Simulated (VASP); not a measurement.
Computed with PBEsol GGA, VASP's PBE PAW potentials (set 64) (plane waves; VASP).

Input for VASP

KPOINTS:
```
Automatic mesh
0
Gamma
7 7 5
0 0 0
```

INCAR:
```
! general
SYSTEM               =  HgTe
PREC                 =  Accurate
ENCUT                =  500
LREAL                =  .FALSE.
LASPH                =  .TRUE.

! electronic loop
EDIFF                =  1E-6
NELM                 =  100
ALGO                 =  Normal
LMAXMIX              =  6

! smearing
ISMEAR               =  1
SIGMA                =  0.1

! functional
GGA                  =  PS

! ions
IBRION               =  2
NSW                  =  30
ISIF                 =  3
EDIFFG               =  -0.01

! output
LWAVE                =  .FALSE.
LCHARG               =  .FALSE.

! other
LATTICE_CONSTRAINTS  =  .FALSE. .FALSE. .TRUE.
```

File POSCAR:
```
HgTe
1
    4.7024905899     0.0000000000     0.0000000000
    0.0000000000     4.6102848921     0.0000000000
    0.0000000000     0.0000000000     6.4500012199
Hg Te
2 2
Direct
  1.0000000000   1.0000000000   1.0000000000
  0.5000000000   0.5000000000   0.5000000000
  0.5000000000   0.0000000000   0.2500000000
  0.0000000000   0.5000000000   0.7500000000
```

POTCAR, in this order: Hg Te (PBE.64 set). Program: vasp_std.

What VASP printed:

OSZICAR:
```
       N       E                     dE             d eps       ncg     rms          rms(c)
DAV:   1     0.233186736857E+03    0.23319E+03   -0.15595E+04  2112   0.137E+03
DAV:   2     0.353548535842E+01   -0.22965E+03   -0.22347E+03  2340   0.312E+02
DAV:   3    -0.902821364050E+01   -0.12564E+02   -0.12403E+02  2484   0.723E+01
DAV:   4    -0.920055319458E+01   -0.17234E+00   -0.17227E+00  2706   0.788E+00
DAV:   5    -0.920218159805E+01   -0.16284E-02   -0.16284E-02  2552   0.799E-01    0.104E+01
DAV:   6    -0.875893316774E+01    0.44325E+00   -0.12327E+00  2274   0.129E+01    0.808E+00
DAV:   7    -0.874856784001E+01    0.10365E-01   -0.39050E-01  2232   0.370E+00    0.292E+00
DAV:   8    -0.874243725593E+01    0.61306E-02   -0.47632E-02  2304   0.232E+00    0.861E-01
DAV:   9    -0.874234377248E+01    0.93483E-04   -0.44022E-03  2382   0.713E-01    0.272E-01
DAV:  10    -0.874225040211E+01    0.93370E-04   -0.49304E-04  2424   0.223E-01    0.528E-02
DAV:  11    -0.874226290558E+01   -0.12503E-04   -0.23858E-04  2272   0.132E-01    0.522E-02
DAV:  12    -0.874225786378E+01    0.50418E-05   -0.20838E-05  2304   0.441E-02    0.403E-02
DAV:  13    -0.874225533521E+01    0.25286E-05   -0.20451E-05  2328   0.336E-02    0.229E-02
DAV:  14    -0.874225570703E+01   -0.37183E-06   -0.24639E-06  1806   0.114E-02
   1 F= -.87422557E+01 E0= -.87422487E+01  d E =-.874226E+01
       N       E                     dE             d eps       ncg     rms          rms(c)
DAV:   1    -0.874655302536E+01   -0.42977E-02   -0.40622E-01  2148   0.424E+00    0.408E-01
DAV:   2    -0.874432007509E+01    0.22330E-02   -0.86071E-03  2478   0.968E-01    0.135E-01
DAV:   3    -0.874399636114E+01    0.32371E-03   -0.85336E-04  2232   0.229E-01    0.123E-01
DAV:   4    -0.874392250685E+01    0.73854E-04   -0.13883E-04  2352   0.897E-02    0.186E-02
DAV:   5    -0.874391549812E+01    0.70087E-05   -0.39858E-05  2340   0.651E-02    0.190E-02
DAV:   6    -0.874391586052E+01   -0.36241E-06   -0.26747E-06  1834   0.139E-02
   2 F= -.87439159E+01 E0= -.87439118E+01  d E =-.166015E-02
       N       E                     dE             d eps       ncg     rms          rms(c)
DAV:   1    -0.876775727832E+01   -0.23842E-01   -0.34679E+00  2136   0.123E+01    0.118E+00
DAV:   2    -0.874821449856E+01    0.19543E-01   -0.75067E-02  2466   0.284E+00    0.399E-01
DAV:   3    -0.874541994934E+01    0.27945E-02   -0.75815E-03  2226   0.678E-01    0.358E-01
DAV:   4    -0.874477542000E+01    0.64453E-03   -0.11803E-03  2352   0.267E-01    0.574E-02
DAV:   5    -0.874470490432E+01    0.70516E-04   -0.34958E-04  2364   0.192E-01    0.554E-02
DAV:   6    -0.874470740834E+01   -0.25040E-05   -0.24760E-05  2358   0.410E-02    0.440E-02
DAV:   7    -0.874470823747E+01   -0.82914E-06   -0.53639E-06  1864   0.159E-02
   3 F= -.87447082E+01 E0= -.87447089E+01  d E =-.245253E-02
       N       E                     dE             d eps       ncg     rms          rms(c)
DAV:   1    -0.874851230542E+01   -0.38049E-02   -0.52069E-01  2136   0.484E+00    0.470E-01
DAV:   2    -0.874563227842E+01    0.28800E-02   -0.11036E-02  2466   0.112E+00    0.159E-01
DAV:   3    -0.874520953493E+01    0.42274E-03   -0.10769E-03  2220   0.258E-01    0.144E-01
DAV:   4    -0.874509729946E+01    0.11224E-03   -0.18038E-04  2340   0.101E-01    0.215E-02
DAV:   5    -0.874508502996E+01    0.12270E-04   -0.51769E-05  2334   0.741E-02    0.221E-02
DAV:   6    -0.874508511152E+01   -0.81563E-07   -0.36211E-06  2140   0.163E-02
   4 F= -.87450851E+01 E0= -.87450847E+01  d E =-.282940E-02
       N       E                     dE             d eps       ncg     rms          rms(c)
DAV:   1    -0.874578830964E+01   -0.70328E-03   -0.53715E-02  2142   0.164E+00    0.184E-01
DAV:   2    -0.874529623955E+01    0.49207E-03   -0.16347E-03  2436   0.445E-01    0.653E-02
DAV:   3    -0.874522719681E+01    0.69043E-04   -0.17367E-04  2202   0.102E-01    0.594E-02
DAV:   4    -0.874520756800E+01    0.19629E-04   -0.30366E-05  2322   0.425E-02    0.857E-03
DAV:   5    -0.874520503833E+01    0.25297E-05   -0.94961E-06  2292   0.320E-02    0.914E-03
DAV:   6    -0.874520501516E+01    0.23169E-07   -0.62919E-07  1110   0.729E-03
   5 F= -.87452050E+01 E0= -.87451997E+01  d E =-.119904E-03
```

### OUTCAR
```
------------------------ aborting loop because EDIFF is reached ----------------------------------------
  FORCE on cell =-STRESS in cart. coord.  units (eV):
  Direction    XX          YY          ZZ          XY          YZ          ZX
  --------------------------------------------------------------------------------------
  Total       -0.6602819      0.0868120      0.0363705      0.0000000      0.0000000      0.0000000
  in kB       -7.6132597      1.0009697      0.4193639      0.0000000      0.0000000      0.0000000
  external PRESSURE =      -2.0643087 kB  Pullay stress =       0.0000000 kB
  volume of cell :      138.95
      direct lattice vectors                 reciprocal lattice vectors
     4.702490590  0.000000000  0.000000000     0.212653270  0.000000000  0.000000000
     0.000000000  4.610284892  0.000000000     0.000000000  0.216906335  0.000000000
     0.000000000  0.000000000  6.409345142     0.000000000  0.000000000  0.156022180
 POSITION                                       TOTAL-FORCE (eV/Angst)
 -----------------------------------------------------------------------------------
      0.00000      0.00000      0.01289        -0.000000     -0.000000      0.004358
      2.35125      2.30514      3.21756         0.000000      0.000000      0.004358
      2.35125      0.00000      1.58945        -0.000000     -0.000000     -0.004358
      0.00000      2.30514      4.79412        -0.000000     -0.000000     -0.004358
 -----------------------------------------------------------------------------------
    total drift:                                0.000000     -0.000000     -0.001308
  FREE ENERGIE OF THE ION-ELECTRON SYSTEM (eV)
  ---------------------------------------------------
  free  energy   TOTEN  =        -8.7452050152 eV

  energy  without entropy=       -8.7451891453  energy(sigma->0) =       -8.74519973

 reached required accuracy - stopping structural energy minimisation
```
(Selected blocks of OUTCAR.)

CONTCAR:
```
HgTe
   1.00000000000000
     4.7024905899000000    0.0000000000000000    0.0000000000000000
     0.0000000000000000    4.6102848921000001    0.0000000000000000
     0.0000000000000000    0.0000000000000000    6.4093451418461127
  Hg              Te
     2     2
Direct
     0.0000000000000000    0.0000000000000000    0.0020106097319940
     0.5000000000000000    0.5000000000000000    0.5020106097319939
     0.5000000000000000    0.0000000000000000    0.2479893902680061
     0.0000000000000000    0.5000000000000000    0.7479893902680061
```

The compound is HgTe in the zinc blende structure. This cell is a film held at an in-plane strain of +2 % and +0 %. Symmetry was kept, so distortions that lower it aren't found.
